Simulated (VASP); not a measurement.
VASP runs on Mg (hcp) share one base input (PBE GGA, plane waves, VASP's PBE PAW potentials (set 64)) and change the settings named in each case.

File KPOINTS:
```
Automatic
0
Gamma
12 12 7
```

INCAR:
```
# general
SYSTEM = Mg
PREC   = Accurate
ENCUT  = 400
LREAL  = F
LASPH  = T   # aspherical one-centre terms

# electronic loop
EDIFF  = 1E-6
NELM   = 100   # most electronic steps
ALGO   = Normal

# smearing
ISMEAR = 1
SIGMA  = 0.1   # width (eV)

# functional
GGA    = PE   # PBE

# ions
ISIF   = 2

# output
LWAVE  = F
LCHARG = F
```

File POSCAR:
```
Mg
10.3985960
  0.1529684392  -0.2712430601   0.0000000000
  0.1529684392   0.2712430601   0.0000000000
  0.0000000000   0.0000000000   0.5000000000
Mg
2
direct
  0.3333330000   0.6666670000   0.2500000000
  0.6813880000   0.3480540000   0.7500000000
```

POTCAR, in this order: Mg (PBE.64 set). Program: vasp_std.

```csv
change,E(σ→0) (eV/atom),pressure (GPa),electronic steps
base run,-1.5042,-0.71,10
EDIFF = 1E-2,-1.5080,-1.28,6
EDIFF = 1E-3,-1.5042,-0.73,8
EDIFF = 1E-4,-1.5042,-0.73,8
EDIFF = 1E-5,-1.5042,-0.71,9
EDIFF = 1E-8,-1.5042,-0.71,12
```

Left out are runs that ran out of time, are held back, or changed the cell or the kind of run, fixed moments of cells without a moment, rows past the twelfth, gaps on odd meshes, pressures of charged cells and columns that move by less than the noise.

The compound is Mg in the hcp structure. The cell was not relaxed at this level, it is distorted from the ideal structure.
